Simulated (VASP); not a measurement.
Data:

```
CELL_PARAMETERS angstrom
      3.78949     0.00000     0.00000
      0.00000     5.35916     0.00000
      0.00000     0.00000    26.36612
ATOMIC_POSITIONS crystal
  Co 0.00000 0.00000 0.31992
  Co 0.50000 0.50000 0.39368
  Co 0.00000 0.00000 0.46358
  Co 0.50000 0.50000 0.53642
  Co 0.00000 0.00000 0.60632
  Co 0.50000 0.50000 0.68008
  Si 0.50000 0.25155 0.32245
  Si 0.00000 0.24832 0.39127
  Si 0.00000 0.75168 0.39127
  Si 0.50000 0.74845 0.32245
  Si 0.50000 0.24744 0.46478
  Si 0.00000 0.25256 0.53522
  Si 0.00000 0.74744 0.53522
  Si 0.50000 0.75256 0.46478
  Si 0.50000 0.25168 0.60873
  Si 0.00000 0.24845 0.67755
  Si 0.00000 0.75155 0.67755
  Si 0.50000 0.74832 0.60873
```

The numbers are results of PBE GGA, VASP's PBE PAW potentials (set 64) (plane waves; VASP), not measurements. Settings: PREC = Normal, LREAL = Auto, 400 eV cut-off, 7×5×1 Γ-centred mesh, first-order Methfessel-Paxton smearing of 0.10 eV, potentials Co Si.

Question: What does the run give for the energy per atom (σ→0), band gap (on the k-mesh) with the smallest direct gap where there is one?

Answer: 
The band gap (on the k-mesh) is none (metal, semimetal or under 0.01 eV) and the energy per atom (σ→0) is -6196 meV/atom.

Total energies compare only between runs with the same potentials, cut-off and functional.

The cell is a thin slab with vacuum, built from CoSi2 (fluorite): (110) face. The run is not spin-polarised, so no magnetic state was tried.
